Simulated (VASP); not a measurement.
Calculation: HSE06 screened hybrid, VASP's PBE PAW potentials (set 64) (plane waves; VASP 6.6.1).

Input for VASP

### KPOINTS
```
Regular mesh
0
Gamma
 1 1 1
0 0 0
```

**INCAR**
```
! general
SYSTEM   = Ga32As31
PREC     = Normal
ENCUT    = 400   ! plane-wave cut-off (eV)
LREAL    = Auto   ! projection in real space or not
LASPH    = .TRUE.   ! aspherical one-centre terms
ISYM     = 0
NELECT   = 253.0

! electronic loop
EDIFF    = 1E-5
NELM     = 50   ! most electronic steps
NELMIN   = 4
ALGO     = Normal   ! blocked Davidson
LMAXMIX  = 4   ! l cut-off of mixed one-centre charges

! smearing
ISMEAR   = 0   ! Gaussian
SIGMA    = 0.05

! functional
GGA      = PE
LHFCALC  = .TRUE.
AEXX     = 0.25
HFSCREEN = 0.2
PRECFOCK = Fast

! spin
ISPIN    = 2
MAGMOM   = 63*0.0476
NUPDOWN  = 3

! ions
ISIF     = 0

! output
LWAVE    = .FALSE.
LCHARG   = .FALSE.
LORBIT   = 10
```

File POSCAR:
```
Ga32As31
1.0
 11.5222104216   0.0000000000   0.0000000000
  0.0000000000  11.5222104216   0.0000000000
  0.0000000000   0.0000000000  11.5222104216
Ga As
32 31
direct
  0.4984014137   0.0005872001   0.0004439674
  0.7497371347   0.2506602806   0.9993452412
  0.7497975908   0.9989183389   0.2502714433
  0.0003098956   0.9997247936   0.9996043448
  0.2507440324   0.2484153734   0.0004864203
  0.5003771130   0.4993691369   0.9991582385
  0.7517390655   0.7496076311   0.0004669372
  0.2502363780   0.0003034975   0.2480839127
  0.4986716057   0.2480773242   0.2503190025
  0.7504834574   0.5014776404   0.2507978891
  0.5008592228   0.9990017534   0.5004336286
  0.7508034402   0.2514459699   0.4990230125
  0.7515036468   0.0010150394   0.7493496561
  0.9993763739   0.5014925833   0.0007221441
  0.2496796176   0.7502623664   0.9996315630
  0.0010648270   0.2503499451   0.2499570933
  0.2489782832   0.4993984596   0.2501775503
  0.5002806329   0.7513069806   0.2501170770
  0.9995841636   0.0006502829   0.5016686365
  0.2488040026   0.2506521060   0.5000656752
  0.4990667327   0.5023421758   0.5014759975
  0.7499266760   0.7516784342   0.4998470044
  0.2497489278   0.9997199495   0.7504190156
  0.5006758684   0.2500589200   0.7507025553
  0.7498982069   0.4996207699   0.7514221209
  0.9997262445   0.7496519063   0.2480773230
  0.0015869392   0.4998464430   0.5000050179
  0.2505801422   0.7496979443   0.5017515146
  0.9996034575   0.2481085625   0.7498239760
  0.2506607147   0.5016496919   0.7496286521
  0.4980808410   0.7496590901   0.7499231484
  0.0003195248   0.7503326821   0.7503576128
  0.6262957627   0.1256135472   0.1258154774
  0.8739788378   0.3740876076   0.1262099906
  0.8745811185   0.1256647720   0.3733983293
  0.1248807295   0.1250680723   0.1248342577
  0.3758955722   0.3760978942   0.1260458562
  0.6235240892   0.6245071469   0.1256792941
  0.8750561351   0.8751862451   0.1249508700
  0.3750744125   0.1249551953   0.3774483268
  0.8749319700   0.6249778139   0.3771988995
  0.6241661029   0.1264292477   0.6237463929
  0.8748027708   0.3768271061   0.6246235237
  0.8748547279   0.1250947269   0.8753603101
  0.1252006601   0.6249440626   0.1249799086
  0.3749360363   0.8749473964   0.1248497494
  0.1249635703   0.3749784023   0.3749166242
  0.3754497923   0.6246610403   0.3733174941
  0.6249686225   0.8751323049   0.3750094519
  0.1251461996   0.1249783185   0.6251183983
  0.3758746796   0.3738779263   0.6243766724
  0.6268627038   0.6249401281   0.6248608874
  0.8751382156   0.8751644503   0.6252018366
  0.3751199247   0.1250843392   0.8747338785
  0.6249460413   0.3748753742   0.8750412663
  0.8751141957   0.6250806391   0.8749746838
  0.1249612887   0.8750070972   0.3750591944
  0.1250768652   0.6251956428   0.6251627192
  0.3750349264   0.8751970672   0.6251343344
  0.1250166474   0.3750493870   0.8750999478
  0.3750405975   0.6248775094   0.8753752610
  0.6251211667   0.8751554571   0.8749473095
  0.1249614643   0.8750008088   0.8749754817
```

POTCAR, in this order: Ga As (PBE.64 set). Program: vasp_gam. Read from the step before: WAVECAR.

The run wrote:

OUTCAR:
```
 ion  position               nearest neighbor table
   1  0.498  0.001  0.000-  54 2.48  46 2.48  62 2.51  33 2.52
   2  0.750  0.251  0.999-  55 2.48  34 2.49  44 2.49  33 2.49
   3  0.750  0.999  0.250-  49 2.48  39 2.49  33 2.49  35 2.49
   4  0.000  1.000  1.000-  63 2.49  44 2.50  39 2.50  36 2.50
   5  0.251  0.248  0.000-  54 2.48  36 2.49  60 2.51  37 2.52
   6  0.500  0.499  0.999-  55 2.48  61 2.49  37 2.49  38 2.49
   7  0.752  0.750  0.000-  39 2.48  56 2.48  62 2.51  38 2.52
   8  0.250  0.000  0.248-  46 2.48  36 2.48  57 2.51  40 2.52
   9  0.499  0.248  0.250-  40 2.49  33 2.49  37 2.50
  10  0.750  0.501  0.251-  41 2.49  38 2.50  34 2.50
  11  0.501  0.999  0.500-  49 2.48  42 2.49  59 2.49  40 2.49
  12  0.751  0.251  0.499-  43 2.49  35 2.50  42 2.50
  13  0.752  0.001  0.749-  44 2.48  53 2.49  62 2.51  42 2.52
  14  0.999  0.501  0.001-  45 2.48  56 2.49  60 2.51  34 2.52
  15  0.250  0.750  1.000-  63 2.49  61 2.49  45 2.50  46 2.50
  16  0.001  0.250  0.250-  47 2.48  36 2.49  34 2.49  35 2.49
  17  0.249  0.499  0.250-  47 2.48  37 2.49  45 2.49  48 2.49
  18  0.500  0.751  0.250-  49 2.48  46 2.49  38 2.49  48 2.49
  19  1.000  0.001  0.502-  50 2.48  53 2.48  57 2.51  35 2.52
  20  0.249  0.251  0.500-  47 2.48  50 2.49  40 2.49  51 2.49
  21  0.499  0.502  0.501-  52 2.49  48 2.49  51 2.49
  22  0.750  0.752  0.500-  49 2.48  53 2.49  41 2.49  52 2.49
  23  0.250  1.000  0.750-  63 2.49  54 2.49  59 2.50  50 2.50
  24  0.501  0.250  0.751-  55 2.48  42 2.49  54 2.49  51 2.49
  25  0.750  0.500  0.751-  55 2.48  56 2.49  43 2.49  52 2.49
  26  1.000  0.750  0.248-  45 2.48  39 2.48  57 2.51  41 2.52
  27  0.002  0.500  0.500-  47 2.48  58 2.49  43 2.49  41 2.49
  28  0.251  0.750  0.502-  59 2.48  58 2.48  57 2.51  48 2.52
  29  1.000  0.248  0.750-  44 2.48  50 2.48  60 2.51  43 2.52
  30  0.251  0.502  0.750-  61 2.48  58 2.49  60 2.51  51 2.52
  31  0.498  0.750  0.750-  61 2.48  59 2.48  62 2.51  52 2.52
  32  0.000  0.750  0.750-  63 2.49  56 2.50  58 2.50  53 2.50
  33  0.626  0.126  0.126-   9 2.49   3 2.49   2 2.49   1 2.52
  34  0.874  0.374  0.126-   2 2.49  16 2.49  10 2.50  14 2.52
  35  0.875  0.126  0.373-  16 2.49   3 2.49  12 2.50  19 2.52
  36  0.125  0.125  0.125-   8 2.48   5 2.49  16 2.49   4 2.50
  37  0.376  0.376  0.126-  17 2.49   6 2.49   9 2.50   5 2.52
  38  0.624  0.625  0.126-  18 2.49   6 2.49  10 2.50   7 2.52
  39  0.875  0.875  0.125-  26 2.48   7 2.48   3 2.49   4 2.50
  40  0.375  0.125  0.377-   9 2.49  20 2.49  11 2.49   8 2.52
  41  0.875  0.625  0.377-  10 2.49  22 2.49  27 2.49  26 2.52
  42  0.624  0.126  0.624-  11 2.49  24 2.49  12 2.50  13 2.52
  43  0.875  0.377  0.625-  27 2.49  25 2.49  12 2.49  29 2.52
  44  0.875  0.125  0.875-  29 2.48  13 2.48   2 2.49   4 2.50
  45  0.125  0.625  0.125-  26 2.48  14 2.48  17 2.49  15 2.50
  46  0.375  0.875  0.125-   8 2.48   1 2.48  18 2.49  15 2.50
  47  0.125  0.375  0.375-  17 2.48  20 2.48  27 2.48  16 2.48
  48  0.375  0.625  0.373-  21 2.49  18 2.49  17 2.49  28 2.52
  49  0.625  0.875  0.375-  22 2.48   3 2.48  18 2.48  11 2.48
  50  0.125  0.125  0.625-  19 2.48  29 2.48  20 2.49  23 2.50
  51  0.376  0.374  0.624-  21 2.49  20 2.49  24 2.49  30 2.52
  52  0.627  0.625  0.625-  21 2.49  22 2.49  25 2.49  31 2.52
  53  0.875  0.875  0.625-  19 2.48  13 2.49  22 2.49  32 2.50
  54  0.375  0.125  0.875-   5 2.48   1 2.48  24 2.49  23 2.49
  55  0.625  0.375  0.875-   6 2.48   2 2.48  25 2.48  24 2.48
  56  0.875  0.625  0.875-   7 2.48  14 2.49  25 2.49  32 2.50
  57  0.125  0.875  0.375-   8 2.51  26 2.51  28 2.51  19 2.51
  58  0.125  0.625  0.625-  28 2.48  30 2.49  27 2.49  32 2.50
  59  0.375  0.875  0.625-  28 2.48  31 2.48  11 2.49  23 2.50
  60  0.125  0.375  0.875-  29 2.51  14 2.51  30 2.51   5 2.51
  61  0.375  0.625  0.875-  31 2.48  30 2.48   6 2.49  15 2.49
  62  0.625  0.875  0.875-  31 2.51   1 2.51   7 2.51  13 2.51
  63  0.125  0.875  0.875-  32 2.49   4 2.49  23 2.49  15 2.49
 Subroutine IBZKPT returns following result:
 Found      1 irreducible k-points:

 Following reciprocal coordinates:
            Coordinates               Weight
  0.000000  0.000000  0.000000      1.000000
 Subroutine IBZKPT_HF returns following result:
   k-points           NKPTS =      1   k-points in BZ     NKDIM =      1   number of bands    NBANDS=    159
   number of dos      NEDOS =    301   number of ions     NIONS =     63
   total plane-waves  NPLWV = 175616
   dimension x,y,z NGX =    56 NGY =   56 NGZ =   56
...
```

**OSZICAR**
```
       N       E                     dE             d eps       ncg     rms          rms(c)
DAV:   1    -0.297309418454E+03   -0.29731E+03   -0.21600E+01   636   0.126E+01    0.133E+01
DAV:   2    -0.297449955577E+03   -0.14054E+00   -0.56399E-01   666   0.113E+00    0.880E+00
DAV:   3    -0.297417392132E+03    0.32563E-01   -0.56437E-02   702   0.372E-01    0.517E+00
DAV:   4    -0.297407629288E+03    0.97628E-02   -0.36744E-02   699   0.317E-01    0.294E+00
DAV:   5    -0.297401787708E+03    0.58416E-02   -0.17173E-02   699   0.214E-01    0.162E+00
DAV:   6    -0.297400216461E+03    0.15712E-02   -0.49823E-03   708   0.108E-01    0.910E-01
DAV:   7    -0.297399736169E+03    0.48029E-03   -0.13135E-03   699   0.484E-02    0.517E-01
DAV:   8    -0.297399611004E+03    0.12516E-03   -0.70410E-04   702   0.328E-02    0.286E-01
DAV:   9    -0.297399634762E+03   -0.23758E-04   -0.49298E-04   702   0.224E-02    0.154E-01
DAV:  10    -0.297399693772E+03   -0.59010E-04   -0.35279E-04   657   0.147E-02    0.881E-02
DAV:  11    -0.297399748985E+03   -0.55213E-04   -0.28022E-04   648   0.130E-02    0.506E-02
DAV:  12    -0.297399794776E+03   -0.45791E-04   -0.22551E-04   648   0.117E-02    0.313E-02
DAV:  13    -0.297399831417E+03   -0.36641E-04   -0.17767E-04   564   0.100E-02    0.220E-02
DAV:  14    -0.297399859883E+03   -0.28466E-04   -0.14040E-04   513   0.861E-03    0.177E-02
DAV:  15    -0.297399881953E+03   -0.22071E-04   -0.11179E-04   477   0.760E-03    0.154E-02
DAV:  16    -0.297399899097E+03   -0.17144E-04   -0.88551E-05   450   0.666E-03    0.137E-02
DAV:  17    -0.297399912447E+03   -0.13350E-04   -0.70465E-05   447   0.595E-03    0.123E-02
DAV:  18    -0.297399922857E+03   -0.10410E-04   -0.55754E-05   396   0.533E-03    0.110E-02
DAV:  19    -0.297399931033E+03   -0.81762E-05   -0.44470E-05   432   0.482E-03
   1 F= -.29739993E+03 E0= -.29739978E+03  d E =-.297649E-03  mag=     3.0000
```

OUTCAR:
```
------------------------ aborting loop because EDIFF is reached ----------------------------------------
  volume of cell :     1529.70
      direct lattice vectors                 reciprocal lattice vectors
    11.522210422  0.000000000  0.000000000     0.086788903  0.000000000  0.000000000
     0.000000000 11.522210422  0.000000000     0.000000000  0.086788903  0.000000000
     0.000000000  0.000000000 11.522210422     0.000000000  0.000000000  0.086788903
  FREE ENERGIE OF THE ION-ELECTRON SYSTEM (eV)
  ---------------------------------------------------
  free  energy   TOTEN  =      -297.3999310331 eV

  energy  without entropy=     -297.3996333838  energy(sigma->0) =     -297.39978221

  exchange ACFDT corr.  =         0.00000000  see jH, gK, PRB 81, 115126

 total charge

# of ion       s       p       d       tot
------------------------------------------
    1        1.104   1.175   0.134   2.414
    2        1.119   1.185   0.137   2.441
    3        1.118   1.187   0.138   2.443
    4        1.104   1.182   0.138   2.424
    5        1.118   1.169   0.134   2.420
    6        1.103   1.191   0.139   2.433
    7        1.118   1.169   0.134   2.421
    8        1.116   1.169   0.134   2.420
    9        1.197   0.985   0.098   2.280
   10        1.201   0.980   0.097   2.278
   11        1.103   1.194   0.139   2.436
   12        1.209   0.973   0.096   2.278
   13        1.116   1.169   0.134   2.419
   14        1.104   1.175   0.134   2.413
   15        1.119   1.178   0.136   2.434
   16        1.117   1.188   0.138   2.443
   17        1.119   1.187   0.138   2.443
   18        1.118   1.187   0.138   2.443
   19        1.102   1.177   0.134   2.413
   20        1.120   1.186   0.138   2.444
   21        1.146   1.005   0.099   2.250
   22        1.120   1.188   0.138   2.445
   23        1.118   1.178   0.136   2.433
   24        1.118   1.187   0.138   2.442
   25        1.118   1.187   0.138   2.443
   26        1.115   1.171   0.134   2.420
   27        1.103   1.194   0.139   2.436
   28        1.121   1.166   0.134   2.421
   29        1.116   1.170   0.134   2.420
   30        1.122   1.166   0.134   2.421
   31        1.122   1.166   0.134   2.421
   32        1.118   1.179   0.136   2.433
   33        1.241   1.598   0.027   2.865
   34        1.240   1.598   0.027   2.865
   35        1.237   1.601   0.027   2.865
   36        1.230   1.620   0.027   2.877
   37        1.235   1.605   0.027   2.867
   38        1.236   1.604   0.026   2.866
   39        1.229   1.621   0.027   2.877
   40        1.232   1.608   0.027   2.866
   41        1.233   1.607   0.027   2.867
   42        1.237   1.604   0.026   2.867
   43        1.236   1.604   0.026   2.867
   44        1.227   1.622   0.027   2.876
   45        1.232   1.620   0.027   2.878
   46        1.230   1.620   0.027   2.878
   47        1.229   1.626   0.027   2.882
   48        1.231   1.606   0.027   2.864
   49        1.229   1.626   0.027   2.882
   50        1.232   1.620   0.027   2.878
   51        1.234   1.603   0.027   2.864
   52        1.236   1.602   0.027   2.864
   53        1.230   1.620   0.027   2.877
   54        1.228   1.622   0.027   2.876
   55        1.229   1.626   0.027   2.882
   56        1.228   1.622   0.027   2.876
   57        1.234   1.591   0.026   2.851
   58        1.230   1.621   0.027   2.878
   59        1.230   1.621   0.027   2.878
   60        1.234   1.590   0.026   2.851
   61        1.227   1.622   0.027   2.877
   62        1.234   1.590   0.026   2.851
   63        1.228   1.624   0.026   2.879
--------------------------------------------------
tot         74.161  86.929   5.025 166.115

 magnetization (x)

# of ion       s       p       d       tot
------------------------------------------
    1        0.005   0.010   0.001   0.015
    2        0.045   0.006   0.001   0.052
    3        0.044   0.006   0.001   0.051
    4        0.020   0.001   0.001   0.022
    5        0.022   0.008   0.001   0.032
    6        0.025   0.006   0.002   0.033
    7        0.022   0.009   0.001   0.033
    8        0.021   0.008   0.001   0.030
    9        0.083   0.038  -0.000   0.121
   10        0.090   0.041  -0.000   0.131
   11        0.025   0.006   0.002   0.033
   12        0.103   0.045  -0.000   0.148
   13        0.021   0.010   0.001   0.032
   14        0.004   0.010   0.001   0.015
   15        0.039   0.003   0.000   0.042
   16        0.043   0.006   0.001   0.050
   17        0.044   0.005   0.001   0.050
   18        0.043   0.005   0.001   0.049
   19        0.002   0.012   0.001   0.015
   20        0.045   0.005   0.001   0.051
   21       -0.002   0.001   0.000  -0.000
   22        0.045   0.005   0.001   0.051
...
```
(Selected blocks of OUTCAR.)

The cell is charged, with a uniform compensating background. The supercell is sampled at Γ alone, which is coarse: total energies, pressure and levels can be off, energies of defects by several tenths of an eV.

The cell is a supercell with a defect, built from GaAs (zinc blende): vac_As, charge -2. Its total moment is held at 3 μB (NUPDOWN = 3), a high-spin state that need not be the ground state: the lowest empty spin-down level lies below the highest filled spin-up level. The cell's shape comes from a PBE relaxation.
